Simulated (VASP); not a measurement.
Consider the following.

```xyz
5
Lattice="5.2737 0.0000 0.0000 0.0000 5.2737 0.0000 0.0000 0.0000 5.2737" Properties=species:S:1:pos:R:3 pbc="T T T"
K      2.6369     0.0000     0.0000
K      0.0000     2.6369     0.0000
K      0.0000     0.0000     2.6369
I      2.6369     2.6369     2.6369
O      0.0000     0.0000     0.0000
```

Computed with PBEsol GGA with spin-orbit coupling, VASP's PBE PAW potentials (set 64) (plane waves; VASP). Numerical set-up: 520 eV cut-off, 4×4×4 Γ-centred mesh, Gaussian smearing of 0.050 eV, potentials K_sv I O.

### Question
What does the run give for the energy per atom (σ→0), band gap (over mesh and band path) with the smallest direct gap where there is one?

### Answer

The band gap (over mesh and band path) is 1.06 eV and the smallest direct gap (over mesh and band path) is 1.06 eV. The energy per atom (σ→0) is -3.359 eV/atom.

Total energies compare only between runs with the same potentials, cut-off and functional.

The structure comes from a computed database's K3IO entry (Pm-3m); how it stands against other phases isn't given here. It was relaxed first.
